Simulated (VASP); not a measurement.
Consider the following.

```
CELL_PARAMETERS angstrom
      5.13042     0.00000     0.00000
      0.00000     3.32548     0.00000
      0.00000     0.00000     5.56808
ATOMIC_POSITIONS crystal
  Si 0.82089 0.75000 0.58258
  Si 0.17911 0.25000 0.41742
  Si 0.67911 0.25000 0.08258
  Si 0.32089 0.75000 0.91742
  Ni 0.50774 0.25000 0.68870
  Ni 0.49226 0.75000 0.31130
  Ni 0.99226 0.75000 0.18870
  Ni 0.00774 0.25000 0.81130
```

Calculation: r2SCAN meta-GGA, VASP's PBE PAW potentials (set 64) (plane waves; VASP). Numerical set-up: 400 eV cut-off, 7×10×6 Γ-centred mesh, tetrahedra with Blöchl corrections, potentials Si Ni.

The job: SiNi (space group Pnma), 8 atoms, r2SCAN, static run followed by bands along 12 high-symmetry lines of 5 points each, 400 eV, 7×10×6 Γ-centred mesh. Roughly how much core time does it take on a busy server core?

About 6 core-minutes (one run on a shared machine, a rough figure). It had 96 irreducible k-points, 33 bands, up to 1744 plane waves and 19 electronic steps.

The structure comes from a computed database's SiNi entry (Pnma). It was relaxed first.
